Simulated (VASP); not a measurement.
These are PBEsol GGA, VASP's PBE PAW potentials (set 64) (plane waves; VASP) values and carry that method's errors.

The input files of a VASP run:

### INCAR
```
LMAXMIX = 6   # l cut-off of mixed one-centre charges
SIGMA = 0.05
ENCUT = 400   # plane-wave cut-off (eV)
EDIFF = 1E-7   # SCF stop (eV)
PREC = Accurate
ICHARG = 11   # fixed density
LWAVE = .FALSE.
SYSTEM = BeHg3Se4
ISMEAR = 0   # Gaussian
ALGO = Normal   # blocked Davidson
LREAL = .FALSE.
LASPH = .TRUE.
NELM = 100   # most electronic steps
LCHARG = .FALSE.
LORBIT = 11   # lm-projected
GGA = PS   # PBEsol
```

### POSCAR
```
BeHg3Se4
1.0
  0.0000000000   2.9347842814   2.9347842814
  2.9347842814   0.0000000000   2.9347842814
 11.9066043563  11.9066043563  -0.1674672304
Hg Se Be
3 4 1
Direct
  0.0288894447   0.0288894447   0.9783329165
  0.0047831255   0.0047831255   0.2464126559
  0.9822955256   0.9822955256   0.5132783558
  0.2555914332   0.2555914332   0.0583064251
  0.2327491538   0.2327491538   0.3254381346
  0.2121647802   0.2121647802   0.5908764148
  0.2815823360   0.2815823360   0.7888132480
  0.0019442012   0.0019442012   0.7485418491
```

**KPOINTS**
```
k-points along high-symmetry lines
12
Line-mode
Reciprocal
  0.000000   0.000000   0.000000 ! GAMMA
  0.000000   0.000000  -0.500000 ! T

  0.000000   0.000000  -0.500000 ! T
 -0.328125   0.328125  -0.500000 ! H_2

 -0.343750   0.328125  -0.187500 ! H_0
  0.000000   0.500000   0.500000 ! L

  0.000000   0.500000   0.500000 ! L
  0.000000   0.000000   0.000000 ! GAMMA

  0.000000   0.000000   0.000000 ! GAMMA
 -0.335938   0.335938   0.000000 ! S_0

 -0.335938   0.328125  -0.343750 ! S_2
 -0.500000   0.000000  -1.000000 ! F

 -0.500000   0.000000  -1.000000 ! F
  0.000000   0.000000   0.000000 ! GAMMA
```

POTCAR, in this order: Hg Se Be (PBE.64 set). Program: vasp_std. Read from the step before: CHGCAR.

The resulting files:

File OSZICAR:
```
       N       E                     dE             d eps       ncg     rms          rms(c)
DAV:   1     0.372731882746E+03    0.37273E+03   -0.24511E+04  6216   0.120E+03
DAV:   2     0.492680713742E+01   -0.36781E+03   -0.35788E+03  7185   0.305E+02
DAV:   3    -0.187665395264E+02   -0.23693E+02   -0.23285E+02  7518   0.746E+01
DAV:   4    -0.191564963714E+02   -0.38996E+00   -0.38716E+00  7134   0.896E+00
DAV:   5    -0.191647808577E+02   -0.82845E-02   -0.82784E-02  7481   0.107E+00
DAV:   6    -0.191649158097E+02   -0.13495E-03   -0.13492E-03  7221   0.127E-01
DAV:   7    -0.191649192450E+02   -0.34354E-05   -0.34349E-05  7519   0.179E-02
DAV:   8    -0.191649193176E+02   -0.72579E-07   -0.72748E-07  5984   0.248E-03
   1 F= -.19164919E+02 E0= -.19161244E+02  d E =-.735161E-02
```

OUTCAR:
```
 val. band max:        1.9777501731   @ k =   0.0000   0.0000   0.0000

 cond. band min:       2.0559790033   @ k =   0.0000   0.0000  -0.2273



 k-point     1 :       0.0000    0.0000    0.0000
  band No.  band energies     occupation
      1     -11.7290      2.00000
      2     -11.4121      2.00000
      3     -11.2713      2.00000
      4     -10.9016      2.00000
      5      -5.3429      2.00000
      6      -5.2132      2.00000
      7      -5.1949      2.00000
      8      -5.1949      2.00000
      9      -5.0962      2.00000
     10      -5.0962      2.00000
     11      -5.0086      2.00000
     12      -5.0086      2.00000
     13      -4.5715      2.00000
     14      -4.5715      2.00000
     15      -4.5605      2.00000
     16      -4.4893      2.00000
     17      -4.4893      2.00000
     18      -4.4775      2.00000
     19      -4.4775      2.00000
     20      -3.9990      2.00000
     21      -2.1079      2.00000
     22      -1.4187      2.00000
     23      -0.0370      2.00000
     24      -0.0370      2.00000
     25       1.2858      2.00000
     26       1.2858      2.00000
     27       1.4319      2.00000
     28       1.4911      2.00000
     29       1.5006      2.00000
     30       1.5006      2.00000
     31       1.9777      1.09948
     32       1.9778      1.09943
     33       3.4709      0.00000
     34       3.5823      0.00000
     35       3.9294      0.00000
     36       6.0716      0.00000
     37       6.0716      0.00000

 k-point     2 :       0.0000    0.0000   -0.0455
  band No.  band energies     occupation
      1     -11.7287      2.00000
      2     -11.4142      2.00000
      3     -11.2691      2.00000
      4     -10.9020      2.00000
      5      -5.3435      2.00000
      6      -5.2113      2.00000
      7      -5.1949      2.00000
      8      -5.1949      2.00000
      9      -5.0961      2.00000
     10      -5.0961      2.00000
     11      -5.0086      2.00000
     12      -5.0086      2.00000
...
```

The band edges printed at the top of the OUTCAR don't enclose a true gap: with 62 electrons, 31 bands would be filled, but bands 31 and 32 are degenerate at Γ and both partly occupied. At this level the compound has no gap.

The density is held fixed in this step, so its total energy and stress have no physical meaning. Unless said otherwise, spin-orbit coupling is left out, though it shifts the bands of the heavy elements here.

The structure was generated: BeHg3Se4 was put into an ordered model structure (R3m), which need not be its known phase. It was relaxed first.
